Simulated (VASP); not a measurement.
```
MgB2
1.0
    1.53391    -2.65682     0.00000
    1.53391     2.65682     0.00000
    0.00000     0.00000     3.47818
Mg B
1 2
Direct
  0.00000   0.00000   0.00000
  0.33333   0.66667   0.50000
  0.66667   0.33333   0.50000
```

Level of theory: MS2 meta-GGA, VASP's PBE PAW potentials (set 64) (plane waves; VASP 6.6.1). Run with 520 eV cut-off, 13×13×10 Γ-centred mesh, tetrahedra with Blöchl corrections, potentials Mg B.

The cores are frozen, which limits the accuracy of field gradients.

Question: Give the principal components of the electric field gradient (V/Å²) and the asymmetry η at each nucleus.

Answer: 
| atom | Vxx | Vyy | Vzz | η |
|---|---|---|---|---|
| Mg1 | 0.1 | 0.1 | -0.2 | - |
| B2 | -12.0 | -12.0 | 24.1 | 0.00 |
| B3 | -12.0 | -12.0 | 24.1 | 0.00 |

The compound is MgB2 in the AlB2 type structure. It was relaxed first.
